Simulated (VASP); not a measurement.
Calculation: PBE GGA, VASP's PBE PAW potentials (set 64) (plane waves; VASP).

The input files of a VASP run:

**KPOINTS**
```
Automatic mesh
0
Monkhorst-Pack
3 3 3
0 0 0
```

POSCAR:
```
YB
1
    1.9677260000    -5.1997860000     0.0000000000
    1.9677260000     5.1997860000     0.0000000000
    0.0000000000     0.0000000000     3.8778380000
B Y
2 2
Direct
  0.5640000000   0.4360000000   0.2500000000
  0.4360000000   0.5640000000   0.7500000000
  0.8547500000   0.1452500000   0.2500000000
  0.1452500000   0.8547500000   0.7500000000
```

INCAR:
```
! general
SYSTEM  = YB
PREC    = Accurate
ENCUT   = 520
LREAL   = F
LASPH   = T

! electronic loop
EDIFF   = 1E-6
NELM    = 100
ALGO    = Normal
LMAXMIX = 4

! smearing
ISMEAR  = 1
SIGMA   = 0.1

! functional
GGA     = PE

! ions
ISIF    = 2

! output
LWAVE   = F
LCHARG  = F
```

POTCAR, in this order: B Y_sv (PBE.64 set). Program: vasp_std.

Output

File OSZICAR:
```
       N       E                     dE             d eps       ncg     rms          rms(c)
DAV:   1     0.115794176293E+03    0.11579E+03   -0.14128E+04   288   0.146E+03
DAV:   2    -0.204168609850E+02   -0.13621E+03   -0.13363E+03   376   0.311E+02
DAV:   3    -0.290081381637E+02   -0.85913E+01   -0.85541E+01   504   0.522E+01
DAV:   4    -0.292416720751E+02   -0.23353E+00   -0.23324E+00   384   0.860E+00
DAV:   5    -0.292483008167E+02   -0.66287E-02   -0.66257E-02   420   0.123E+00    0.315E+01
DAV:   6    -0.258905483421E+02    0.33578E+01   -0.19190E+01   336   0.152E+01    0.308E+01
DAV:   7    -0.259262461857E+02   -0.35698E-01   -0.15670E+00   414   0.603E+00    0.211E+01
DAV:   8    -0.259262079932E+02    0.38193E-04   -0.23223E-01   342   0.344E+00    0.231E+00
DAV:   9    -0.259208336293E+02    0.53744E-02   -0.58289E-02   390   0.113E+00    0.561E-01
DAV:  10    -0.259209754729E+02   -0.14184E-03   -0.24316E-03   358   0.321E-01    0.235E-01
DAV:  11    -0.259210196716E+02   -0.44199E-04   -0.46314E-04   374   0.169E-01    0.604E-02
DAV:  12    -0.259210325364E+02   -0.12865E-04   -0.55276E-05   430   0.552E-02    0.262E-02
DAV:  13    -0.259210315338E+02    0.10026E-05   -0.19006E-06   248   0.113E-02    0.128E-02
DAV:  14    -0.259210311145E+02    0.41930E-06   -0.78402E-07   184   0.676E-03
   1 F= -.25921031E+02 E0= -.25917750E+02  d E =-.984188E-02
```

**OUTCAR**
```
------------------------ aborting loop because EDIFF is reached ----------------------------------------
  FORCE on cell =-STRESS in cart. coord.  units (eV):
  Direction    XX          YY          ZZ          XY          YZ          ZX
  --------------------------------------------------------------------------------------
  Total       -4.3009767     -7.5042818     -8.3409968      0.0000000     -0.0000000      0.0000000
  in kB      -86.8376221   -151.5130225   -168.4064741      0.0000000     -0.0000000      0.0000000
  external PRESSURE =    -135.5857062 kB  Pullay stress =       0.0000000 kB
  volume of cell :       79.35
      direct lattice vectors                 reciprocal lattice vectors
     1.967726000 -5.199786000  0.000000000     0.254100418 -0.096157803  0.000000000
     1.967726000  5.199786000  0.000000000     0.254100418  0.096157803  0.000000000
     0.000000000  0.000000000  3.877838000     0.000000000  0.000000000  0.257875651
 POSITION                                       TOTAL-FORCE (eV/Angst)
 -----------------------------------------------------------------------------------
      1.96773     -0.66557      0.96946         0.000000      0.738284      0.000000
      1.96773      0.66557      2.90838         0.000000     -0.738284     -0.000000
      1.96773     -3.68925      0.96946         0.000000     -1.473057     -0.000000
      1.96773      3.68925      2.90838         0.000000      1.473057      0.000000
 -----------------------------------------------------------------------------------
    total drift:                               -0.000000     -0.000000      0.000000
  FREE ENERGIE OF THE ION-ELECTRON SYSTEM (eV)
  ---------------------------------------------------
  free  energy   TOTEN  =       -25.9210311145 eV

  energy  without entropy=      -25.9111892369  energy(sigma->0) =      -25.91775049
```
(Selected blocks of OUTCAR.)

OUTCAR:
```
 val. band max:        3.0083562379   @ k =   0.0000   0.0000   0.3333

 cond. band min:       3.3486034879   @ k =   0.0000   0.0000   0.3333


 Fermi energy:         3.3362337539

 k-point     1 :       0.0000    0.0000    0.0000
  band No.  band energies     occupation
      1     -39.0736      2.00000
      2     -38.9970      2.00000
      3     -19.2709      2.00000
      4     -19.0441      2.00000
      5     -19.0420      2.00000
      6     -18.9077      2.00000
      7     -18.8482      2.00000
      8     -18.8144      2.00000
      9      -4.8512      2.00000
     10      -1.0207      2.00000
     11       1.7490      2.00000
     12       2.6527      2.00000
     13       2.6533      2.00000
     14       2.6886      2.00000
     15       4.7082     -0.00000
     16       5.1731     -0.00000
     17       5.3556      0.00000
     18       6.5734      0.00000

 k-point     2 :       0.3333   -0.0000    0.0000
  band No.  band energies     occupation
      1     -39.0513      2.00000
      2     -39.0091      2.00000
      3     -19.2527      2.00000
      4     -19.1760      2.00000
      5     -18.9808      2.00000
      6     -18.9770      2.00000
      7     -18.8559      2.00000
      8     -18.8555      2.00000
      9      -4.0412      2.00000
     10      -0.5408      2.00000
     11       0.5679      2.00000
     12       2.0727      2.00000
     13       2.1573      2.00000
     14       2.9638      2.00000
     15       4.5197     -0.00000
     16       4.8423     -0.00000
     17       5.3536      0.00000
     18       5.6009      0.00000

 k-point     3 :       0.3333    0.3333    0.0000
  band No.  band energies     occupation
      1     -39.0339      2.00000
      2     -39.0266      2.00000
      3     -19.2506      2.00000
      4     -19.1369      2.00000
      5     -18.9921      2.00000
      6     -18.9294      2.00000
      7     -18.9080      2.00000
      8     -18.8873      2.00000
      9      -3.8774      2.00000
...
```

The structure was generated: YB was put into the CrB type (Cmcm), which need not be its known phase. The cell was not relaxed at this level. The k-mesh is coarse (spacing up to 0.57 per Å, 2π included), so the numbers may not be converged in it. The run is metallic: bands 14 and 15 are partly filled at some k-points, so the lines "val. band max" and "cond. band min" don't mark a band gap. The run is one of a series of settings (KPOINTS 3×3×3 Monkhorst-Pack mesh against the base run), some of them coarse on purpose.
